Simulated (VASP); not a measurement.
A run of VASP 6.6.1 is set up as follows.

File POSCAR:

```
LaSb
1.0
    0.0000000000      3.5322276370      3.8185545971
    3.5322276370      0.0000000000      3.8185545971
    3.5322276370      3.5322276370      0.0000000000
La Sb
1 1
Direct
    0.0000000000      0.0000000000      0.0000000000
    0.2500000000      0.2500000000      0.2500000000
```

File INCAR.step1:

```
SYSTEM = LaSb
  PREC = Accurate
  ENCUT = 520
  ISMEAR = 0
  SIGMA = 0.01
  LREAL = .False.
  LASPH = .True.
  NELM = 100
  NBANDS = 15
  GGA = PE
  ALGO = Normal
  EDIFF = 1E-4
  LWAVE = .True.
  LCHARG = .False.
```

The input INCAR.step2:

```
SYSTEM = LaSb
  PREC = Accurate
  ENCUT = 520
  EDIFF = 1E-6
  ISMEAR = 0
  SIGMA = 0.01
  LREAL = .False.
  LASPH = .True.
  NELM = 100
  ALGO = Normal
  ISIF = 2
  LWAVE = .False.
  LCHARG = .True.
  METAGGA = R2SCAN
  LMIXTAU = .True.
  LELF = .True.
  LVHAR = .True.
  NBANDS = 15
  ISTART = 1
```

File KPOINTS:

```
regular mesh
0
Gamma
  6 6 6
  0 0 0
```

Potentials or basis: VASP PAW PBE potentials, release 64 (La, Sb).

Command:

```bash
$ cat potpaw_PBE.64/La/POTCAR potpaw_PBE.64/Sb/POTCAR > POTCAR
$ cp INCAR.step1 INCAR
$ mpirun -np 1 vasp_std > vasp.out
$ cp INCAR.step2 INCAR
$ mpirun -np 1 vasp_std > vasp.out
```

Q: Predict the pressure.

A: 0.2 GPa.

Q: What does it give for the band gap on the k mesh?

A: 1.37 eV, direct.

Stress tensor (GPa, compression positive):
```
 0.32  0.00  0.00
 0.00  0.32  0.00
 0.00  0.00 -0.03
```

Caveat: the PAW data sets were made with another functional, which shifts forces and pressure a little; spin-orbit coupling is left out, which moves the levels of the heavy elements. A k mesh can miss the band edges.

Time and hardware: the r2SCAN single point behind this (2 atoms in its input) took 2.8 min of wall time on one MPI rank of Intel Xeon Platinum 8375C (Ice Lake). The host was shared with other jobs, which can slow a run.
